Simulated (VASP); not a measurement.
Calculation: LDA (Ceperley-Alder, Perdew-Zunger), VASP's LDA PAW potentials (set 64) (plane waves; VASP).

VASP ran on this input.

**POSCAR**
```
P
1
    1.5802152145    -4.4239230574    -0.0000000000
    1.5802152145     4.4239230574     0.0000000000
    0.0000000000    -0.0000000000     3.1828906290
P
4
Direct
  0.1231055315   0.8768944685   0.0000724626
  0.3768944685   0.6231055315   0.5000724626
  0.6231055315   0.3768944685   0.4999275374
  0.8768944685   0.1231055315   0.9999275374
```

**INCAR**
```
! general
SYSTEM   =  P
PREC     =  Accurate
ENCUT    =  500
LREAL    =  F
LASPH    =  T

! electronic loop
EDIFF    =  1E-6
NELM     =  100
ALGO     =  Normal

! smearing
ISMEAR   =  1
SIGMA    =  0.1

! ions
IBRION   =  2
NSW      =  40
ISIF     =  3
EDIFFG   =  -0.02
PSTRESS  =  450

! output
LWAVE    =  F
LCHARG   =  F
```

### KPOINTS
```
Automatic mesh
0
Gamma
10 10 10
0 0 0
```

POTCAR, in this order: P (LDA.64 set). Program: vasp_std.

Q: What will the output report for the number of irreducible k-points (NKPTS), largest plane-wave count, number of space-group operations, FFT grid (NGX, NGY, NGZ)?

A: 
| Item | Result |
|---|---|
| number of irreducible k-points (NKPTS) | 186 |
| largest plane-wave count | 1146 |
| number of space-group operations | 8 |
| FFT grid (NGX, NGY, NGZ) | 36 × 36 × 24 |

The cell is phosphorus that began as black phosphorus but has lost that structure under compression: each atom now has five near neighbours (one at 2.18 Å, four at 2.24 Å) instead of three. This run relaxes it under an external pressure of 45 GPa. Symmetry was kept, so distortions that lower it aren't found.
